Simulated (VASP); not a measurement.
Magnetocrystalline anisotropy of MnSb (NiAs type) from spin-orbit runs on the fixed collinear density, with SAXIS along Cartesian [0 0 1] and [1 0 0].

Input:

```yaml
crystal:
  lattice:
    - [2.03971, -3.53288, 0.00000]
    - [2.03971, 3.53288, 0.00000]
    - [0.00000, 0.00000, 5.59614]
  atoms:
    - { symbol: Mn, position: [0.00000, 0.00000, 0.50000] }
    - { symbol: Mn, position: [0.00000, 0.00000, 0.00000] }
    - { symbol: Sb, position: [0.33333, 0.66667, 0.25000] }
    - { symbol: Sb, position: [0.66667, 0.33333, 0.75000] }
```

All values below come from PBE GGA with spin-orbit coupling, VASP's PBE PAW potentials (set 64) (plane waves; VASP 6.6.1). Settings: 400 eV cut-off, 10×10×6 Γ-centred mesh, tetrahedra with Blöchl corrections, potentials Mn_pv Sb.

Such energies are good to about 0.2 meV per cell.

Q: Which of the two axes is easier, and by how much?

A: [1 0 0] is easier, by 0.4 meV per cell.

The compound is MnSb in the NiAs type structure. It was relaxed first, which changed the volume by -6 %.
